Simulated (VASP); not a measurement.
# NaFe2O4 (I4/mmm) in VASP: a series of runs

The runs below take NaFe2O4 through single point, with PBE.

Program: VASP 6.6.1. These are calculated values, not measurements. Logs are shortened: lines on timing, memory, paths and dates and some standing lists are left out, and cuts for length are marked.

### Step 1. The cell of the first run

Symmetry: I4/mmm, No. 139, tetragonal system. The conventional cell has a = 5.182 Å, b = 5.182 Å, c = 7.067 Å, α = 90.00°, β = 90.00°, γ = 90.00°. Na (site symmetry 4/mmm) has 6 O at 2.59 to 2.87 Å and 8 Fe at 3.14 Å within 3.4 Å. Fe (site symmetry -4m2) has 2 O at 1.77 Å within 2.3 Å. Within 1.8 Å of O (site symmetry 4mm) lie 1 O at 1.32 Å. O (site symmetry mmm) has 2 Fe at 1.77 Å within 2.3 Å.

The cell was generated, and may not be a known phase.

### Step 2. Single point, PBE, collinear spin, ferromagnetic start

File INCAR:

```
SYSTEM = NaFe2O4
PREC = Accurate
ENCUT = 600
EDIFF = 1E-6
ISMEAR = 0
SIGMA = 0.1
LREAL = .False.
LASPH = .True.
NELM = 200
ALGO = Normal
ISIF = 2
LWAVE = .False.
LCHARG = .False.
ISPIN = 2
MAGMOM = 0 4 4 0 0 0 0
LORBIT = 11
LMAXMIX = 4
GGA = PE
NBANDS = 36
GGA_COMPAT = .False.
```

File KPOINTS:

```
regular mesh
0
Gamma
  4 4 4
  0 0 0
```

File POSCAR:

```
NaFe2O4
1.0
   -2.5910886574      2.5910886574      3.5332656353
    2.5910886574     -2.5910886574      3.5332656353
    2.5910886574      2.5910886574     -3.5332656353
Na Fe O
1 2 4
Direct
    0.0000000000      0.0000000000      0.0000000000
    0.7500000000      0.2500000000      0.5000000000
    0.2500000000      0.7500000000      0.5000000000
    0.4065895465      0.4065895465      0.0000000000
    0.5934104535      0.5934104535      0.0000000000
    0.5000000000      0.0000000000      0.5000000000
    0.0000000000      0.5000000000      0.5000000000
```

Potentials or basis: VASP PAW PBE potentials, release 64 (Na_pv, Fe, O).

On the command line:

```bash
> cat potpaw_PBE.64/Na_pv/POTCAR potpaw_PBE.64/Fe/POTCAR potpaw_PBE.64/O/POTCAR > POTCAR
> mpirun -np 1 vasp_std > vasp.out
```

OUTCAR:

```text
SYSTEM = NaFe2O4
   PREC = Accurate
   ENCUT = 600
   EDIFF = 1E-6
   ISMEAR = 0
   LREAL = .False.
   LASPH = .True.
   NELM = 200
   ISIF = 2
   ISPIN = 2
   LORBIT = 11
   GGA = PE

 ion  position               nearest neighbor table
   1  0.000  0.000  0.000-
   2  0.750  0.250  0.500-   6 1.77   7 1.77
   3  0.250  0.750  0.500-   6 1.77   7 1.77
   4  0.407  0.407  0.000-   5 1.32
   5  0.593  0.593  0.000-   4 1.32
   6  0.500  0.000  0.500-   2 1.77   3 1.77
   7  0.000  0.500  0.500-   2 1.77   3 1.77

  LATTYP: Found a body centered tetragonal cell.
 ALAT       =     5.1821773148
 C/A-ratio  =     1.3636220533

  Lattice vectors:

 A1 = (  -2.5910886574,   2.5910886574,   3.5332656353)
 A2 = (   2.5910886574,  -2.5910886574,   3.5332656353)
 A3 = (   2.5910886574,   2.5910886574,  -3.5332656353)

Analysis of symmetry for initial positions (statically):
=====================================================================
 Subroutine PRICEL returns:
 Original cell was already a primitive cell.

 Routine SETGRP: Setting up the symmetry group for a
 body centered tetragonal supercell.

 Subroutine GETGRP returns: Found 16 space group operations
 (whereof 16 operations were pure point group operations)
 out of a pool of 16 trial point group operations.

The static configuration has the point symmetry D_4h.

Analysis of symmetry for dynamics (positions and initial velocities):
=====================================================================
 Subroutine PRICEL returns:
 Original cell was already a primitive cell.

 Routine SETGRP: Setting up the symmetry group for a
 body centered tetragonal supercell.

 Subroutine GETGRP returns: Found 16 space group operations
 (whereof 16 operations were pure point group operations)
 out of a pool of 16 trial point group operations.

The dynamic configuration has the point symmetry D_4h.

Analysis of structural, dynamic, and magnetic symmetry:
=====================================================================
 Subroutine PRICEL returns:
 Original cell was already a primitive cell.

 Routine SETGRP: Setting up the symmetry group for a
 body centered tetragonal supercell.

 Subroutine GETGRP returns: Found 16 space group operations
 (whereof 16 operations were pure point group operations)
 out of a pool of 16 trial point group operations.

The overall configuration has the point symmetry D_4h.

 Subroutine INISYM returns: Found 16 space group operations
 (whereof 16 operations are pure point group operations),
 and found     1 'primitive' translations

----------------------------------------------------------------------------------------

                                     Primitive cell

  volume of cell :      94.8857

  direct lattice vectors                    reciprocal lattice vectors
    -2.591088657  2.591088657  3.533265635     0.000000000  0.192969082  0.141512145
     2.591088657 -2.591088657  3.533265635     0.192969082  0.000000000  0.141512145
     2.591088657  2.591088657 -3.533265635     0.192969082  0.192969082  0.000000000

  length of vectors
     5.090328763  5.090328763  5.090328763     0.239296373  0.239296373  0.272899493

  position of ions in fractional coordinates (direct lattice)
     0.000000000  0.000000000  0.000000000
     0.750000000  0.250000000  0.500000000
     0.250000000  0.750000000  0.500000000
     0.406589547  0.406589547  0.000000000
     0.593410453  0.593410453  0.000000000
     0.500000000  0.000000000  0.500000000
     0.000000000  0.500000000  0.500000000

  ion indices of the primitive-cell ions
   primitive index   ion index
                 1           1
                 2           2
                 3           3
                 4           4
                 5           5
                 6           6
                 7           7

----------------------------------------------------------------------------------------

 KPOINTS: regular mesh

[... 34 lines left out ...]
 -0.250000  0.500000  0.250000      8.000000
 -0.250000 -0.250000  0.250000      2.000000
  0.500000  0.500000  0.500000      1.000000
   k-points           NKPTS =     13   k-points in BZ     NKDIM =     13   number of bands    NBANDS=     36
   number of dos      NEDOS =    301   number of ions     NIONS =      7
   total plane-waves  NPLWV =  74088
   dimension x,y,z NGX =    42 NGY =   42 NGZ =   42
   dimension x,y,z NGXF=    84 NGYF=   84 NGZF=   84
   ions per type =               1   2   4
   NGX,Y,Z   is equivalent  to a cutoff of  13.72, 13.72, 13.72 a.u.
   NGXF,Y,Z  is equivalent  to a cutoff of  27.43, 27.43, 27.43 a.u.
 SYSTEM =  NaFe2O4
   PREC   = accura    normal or accurate (medium, high low for compatibility)
   ISTART =      0    job   : 0-new  1-cont  2-samecut
   ICHARG =      2    charge: 1-file 2-atom 10-const
   ISPIN  =      2    spin polarized calculation?
   LNONCOLLINEAR =      F non collinear calculations
   LSORBIT =      F    spin-orbit coupling
   LASPH  =      T    aspherical Exc in radial PAW
   ENCUT  =  600.0 eV  44.10 Ry    6.64 a.u.  10.17 10.17 10.17*2*pi/ulx,y,z
   NELM   =    200;   NELMIN=  2; NELMDL= -5     # of ELM steps
   EDIFF  = 0.1E-05   stopping-criterion for ELM
   LREAL  =      F    real-space projection
   EDIFFG = 0.1E-04   stopping-criterion for IOM
   NSW    =      0    number of steps for IOM
   IBRION =     -1    ionic relax: 0-MD 1-quasi-New 2-CG
   NFREE  =      0    steps in history (QN), initial steepest desc. (CG)
   ISIF   =      2    stress and relaxation
   ISYM   =      2    0-nonsym 1-usesym 2-fastsym
   POTIM  = 0.5000    time-step for ionic-motion
   TEBEG  =    0.0;   TEEND  =   0.0 temperature during run
   PSTRESS=    0.0 pullay stress
   NELECT =      47.0000    total number of electrons
   NUPDOWN=      -1.0000    fix difference up-down
   EMIN   =  10.00;   EMAX   =-10.00  energy-range for DOS
   EFERMI =   0.00;   METHOD = LEGACY
   ISMEAR =     0;   SIGMA  =   0.10  broadening in eV -4-tet -1-fermi 0-gaus
   EFERMI_NEDOS =   21; number of points for ismear=-14 and -15
   IALGO  =     38    algorithm
   IMIX   =      4    mixing-type and parameters
     AMIX     =   0.40;   BMIX     =  1.00
     AMIX_MAG =   1.60;   BMIX_MAG =  1.00
  volume/ion in A,a.u.               =      13.56        91.47
  Fermi-wavevector in a.u.,A,eV,Ry     =   1.295310  2.447782 22.828249  1.677829
  Thomas-Fermi vector in A             =   2.426838
   LORBIT       =     11    0 simple, 1 ext, 2 COOP (PROOUT), +10 PAW based schemes
   GGA     = PE    functional components
   LHFCALC =     F    Hartree Fock is set to
   AEXX    =    0.0000 exact exchange contribution
   IVDW    =     0    specifies the selected vdW correction
   LEPSILON=     F    determine dielectric tensor
   LRPA    =     F    only Hartree local field effects (RPA)
 spin polarized calculation
 Gauss-broadening in eV      SIGMA  =   0.10
  energy-cutoff  :      600.00
  volume of cell :       94.89
 maximum number of plane-waves:      3202
 NGX is ok and might be reduce to    42
   NGX = 21   NGY = 21   NGZ = 21

 number of electron      47.0000008 magnetization       7.1297121

 Free energy of the ion-electron system (eV)
  ---------------------------------------------------
  ext. energy  EPLUGINS =         0.00000000
  ---------------------------------------------------
  free energy    TOTEN  =       -40.72136739 eV

  energy without entropy =      -40.68637794  energy(sigma->0) =      -40.70387266

 E-fermi :   2.1268     XC(G=0):  -9.7473

 val. band max:        2.1260636367   @ k =  -0.2500   0.5000   0.2500
 cond. band min:       2.1377470415   @ k =  -0.2500   0.2500   0.2500
 fundamental gap:      0.0116834048
 Fermi energy:         2.1268479848

 spin component 1

 k-point     1 :       0.0000    0.0000    0.0000
  band No.  band energies     occupation
      1     -21.7404      1.00000
      2     -21.7329      1.00000
      3     -21.6465      1.00000
      4     -21.6465      1.00000
      5     -16.6886      1.00000
      6     -15.9037      1.00000
[... 483 lines left out ...]
     34      10.4093      0.00000
     35      11.0807      0.00000
 Fermi energy:         2.1268479848

 spin component 2

 k-point     1 :       0.0000    0.0000    0.0000
  band No.  band energies     occupation
      1     -21.7865      1.00000
      2     -21.7329      1.00000
      3     -21.6482      1.00000
      4     -21.6482      1.00000
      5     -16.1989      1.00000
      6     -15.4265      1.00000
[... 483 lines left out ...]
     34      10.8099      0.00000
     35      11.9660      0.00000
 [bands above 35 left out]

------------------------ aborting loop because EDIFF is reached ----------------------------------------

  FORCE on cell =-STRESS in cart. coord.  units (eV):
  Direction    XX          YY          ZZ          XY          YZ          ZX
  --------------------------------------------------------------------------------------
  -------------------------------------------------------------------------------------
  Total       -0.0888598     -0.0888598      1.4938102      0.0000000      0.0000000     -0.0000000
  in kB       -1.5004285     -1.5004285     25.2234897      0.0000000      0.0000000     -0.0000000
  external PRESSURE =       7.4075442 kB  Pullay stress =       0.0000000 kB

 VOLUME and BASIS-vectors are now :
 -----------------------------------------------------------------------------
  energy-cutoff  :      600.00
  volume of cell :       94.89
      direct lattice vectors                 reciprocal lattice vectors
    -2.591088657  2.591088657  3.533265635     0.000000000  0.192969082  0.141512145
     2.591088657 -2.591088657  3.533265635     0.192969082  0.000000000  0.141512145
     2.591088657  2.591088657 -3.533265635     0.192969082  0.192969082  0.000000000

 POSITION                                       TOTAL-FORCE (eV/Angst)
 -----------------------------------------------------------------------------------
      0.00000      0.00000      0.00000        -0.000000     -0.000000     -0.000000
      0.00000      2.59109      1.76663        -0.000000     -0.000000     -0.000000
      2.59109      0.00000      1.76663        -0.000000     -0.000000     -0.000000
      0.00000      0.00000      2.87318         0.000000      0.000000     -0.416049
      0.00000      0.00000      4.19335        -0.000000     -0.000000      0.416049
      0.00000      2.59109      0.00000        -0.000000     -0.000000     -0.000000
      2.59109      0.00000      0.00000        -0.000000     -0.000000     -0.000000
 -----------------------------------------------------------------------------------
    total drift:                                0.000000      0.000000      0.000000

  FREE ENERGIE OF THE ION-ELECTRON SYSTEM (eV)
  ---------------------------------------------------
  free  energy   TOTEN  =       -40.7213673851 eV

  energy  without entropy=      -40.6863779442  energy(sigma->0) =      -40.70387266

 total charge

# of ion       s       p       d       tot
------------------------------------------
    1        0.048   5.977   0.000   6.025
    2        0.414   0.472   6.111   6.997
    3        0.414   0.472   6.111   6.997
    4        1.592   3.276   0.000   4.868
    5        1.592   3.276   0.000   4.868
    6        1.558   3.477   0.000   5.035
    7        1.558   3.477   0.000   5.035
--------------------------------------------------
tot          7.176  20.428  12.221  39.825

 magnetization (x)

# of ion       s       p       d       tot
------------------------------------------
    1       -0.003   0.001   0.000  -0.002
    2        0.066   0.021   3.108   3.196
    3        0.066   0.021   3.108   3.196
    4        0.003  -0.038   0.000  -0.035
    5        0.003  -0.038   0.000  -0.035
    6        0.002   0.235   0.000   0.237
    7        0.002   0.235   0.000   0.237
--------------------------------------------------
tot          0.139   0.439   6.216   6.794
```

Run time: 4.1 min. Hardware: 1 thread of Oxide Virtual Turin-like, shared host; peak memory 0.33 GiB.

Results:

- Free energy: -40.7214 eV
- Pressure: 0.7 GPa
- Largest force: 0.416 eV/Å
- Net moment: 7.13 μB per cell
- Site moments: Na -0.00; Fe +3.20; O -0.04, +0.24 (each value once) μB
- Valence electrons inside the program's atomic spheres: Na 6.03; Fe 7.00; O 4.87, 5.04 (each value once)

Forces in eV/Å, atoms in the order of the input:
```
Na   0.000  0.000  0.000
Fe   0.000  0.000  0.000
Fe   0.000  0.000  0.000
O    0.000  0.000 -0.416
O    0.000  0.000  0.416
O    0.000  0.000  0.000
O    0.000  0.000  0.000
```

Caveat: the k points lie up to 0.38 Å⁻¹ apart; semilocal functionals often make such compounds metallic where correlation or magnetic order opens a gap, which also shifts bond lengths; the run started ferromagnetic, and an antiferromagnetic order may lie lower in energy. With open d or f shells a metallic result of PBE can be an artefact of self-interaction; +U or a hybrid may open a gap.

### Step 3. Single point, PBE, collinear spin

File INCAR:

```
SYSTEM = NaFe2O4
  ALGO = Normal
  EDIFF = 1E-6
  ENCUT = 600
  GGA = PE
  GGA_COMPAT = .FALSE.
  ISIF = 2
  ISMEAR = 0
  ISPIN = 2
  LASPH = .TRUE.
  LCHARG = .FALSE.
  LMAXMIX = 4
  LORBIT = 11
  LREAL = .FALSE.
  LWAVE = .FALSE.
  MAGMOM = 0 3.02 3.02 0 0 0.26 0.26
  NBANDS = 36
  NELM = 200
  PREC = Accurate
  SIGMA = 0.1
```

File KPOINTS:

```
k-points
0
G
  6 6 6
  0 0 0
```

POSCAR is that of step 2.

Potentials or basis: VASP PAW PBE potentials, release 64 (Na_pv, Fe, O).

On the command line:

```bash
> cat potpaw_PBE.64/Na_pv/POTCAR potpaw_PBE.64/Fe/POTCAR potpaw_PBE.64/O/POTCAR > POTCAR
> mpirun -np 1 vasp_std > vasp.out
```

Run time: 6.3 min. Hardware: 1 thread of Oxide Virtual Turin-like, shared host; peak memory 0.39 GiB.

It converged, with:

| Property | Result |
| --- | --- |
| Free energy | -40.7341 eV |
| Pressure | 0.7 GPa |
| Largest force | 0.428 eV/Å |
| Net moment | 7.15 μB per cell |
| Site moments | Na -0.00; Fe +3.21; O -0.04, +0.24 (each value once) μB |
| Valence electrons inside the program's atomic spheres | Na 6.03; Fe 7.00; O 4.87, 5.04 (each value once) |

Forces in eV/Å, atoms in the order of the input:
```
Na   0.000  0.000  0.000
Fe   0.000  0.000  0.000
Fe   0.000  0.000  0.000
O    0.000  0.000 -0.428
O    0.000  0.000  0.428
O    0.000  0.000  0.000
O    0.000  0.000  0.000
```

Stress tensor (GPa, compression positive):
```
-0.23  0.00  0.00
 0.00 -0.23  0.00
 0.00  0.00  2.55
```

Levels at points of the mesh, in eV from the Fermi level:
Spin up:
```csv
k point,band 25,band 26,band 27,band 28,band 29,band 30
"(0.00, 0.00, 0.00)",-1.01,-0.46,-0.35,-0.35,1.95,5.16
"(0.50, 0.00, 0.00)",-1.28,-1.07,-0.31,0.39,3.23,4.51
"(0.50, 0.50, 0.00)",-0.49,-0.30,-0.05,0.84,2.68,3.78
"(0.50, 0.50, 0.50)",-0.38,-0.38,-0.24,-0.24,4.29,5.17
```
Spin down:
| k point | band 17 | band 18 | band 19 | band 20 | band 21 | band 22 | band 23 | band 24 |
| --- | --- | --- | --- | --- | --- | --- | --- | --- |
| (0.00, 0.00, 0.00) | -1.16 | -1.16 | -0.91 | -0.71 | 0.14 | 0.36 | 0.37 | 0.47 |
| (0.50, 0.00, 0.00) | -1.39 | -1.15 | -0.29 | -0.04 | 0.04 | 0.57 | 0.75 | 1.30 |
| (0.50, 0.50, 0.00) | -1.86 | -0.80 | -0.53 | 0.08 | 0.09 | 0.31 | 0.46 | 0.76 |
| (0.50, 0.50, 0.50) | -0.90 | -0.90 | -0.75 | -0.57 | 0.12 | 0.49 | 0.49 | 0.49 |

Caveat: semilocal functionals often make such compounds metallic where correlation or magnetic order opens a gap, which also shifts bond lengths.
